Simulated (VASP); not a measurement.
Data:

```
NbN
1.0
    0.00000     2.20923     2.20923
    2.20923     0.00000     2.20923
    2.20923     2.20923     0.00000
Nb N
1 1
Direct
  0.00000   0.00000   0.00000
  0.46605   0.53395   0.46605
```

Method: PBE GGA, VASP's PBE PAW potentials (set 64) (plane waves; VASP 6.6.1). Numerical set-up: 600 eV cut-off, 14×14×14 Γ-centred mesh, first-order Methfessel-Paxton smearing of 0.10 eV, potentials Nb_sv N.

### Question
Predict the energy per atom (σ→0), pressure, largest force, band gap (on the k-mesh) with the smallest direct gap where there is one.

### Answer

```json
{
 "band gap (on the k-mesh)": "none (metal, semimetal or under 0.01 eV)",
 "energy per atom (σ→0)": "-10.228 eV/atom",
 "pressure": "3.19 GPa",
 "largest_force": "1.139 eV/Å"
}
```

Only differences to runs with the same potentials and settings are physical.

The compound is NbN in the rock salt structure, the cubic δ form, which competes with hexagonal ones. This cell was strained or had an atom moved on purpose.
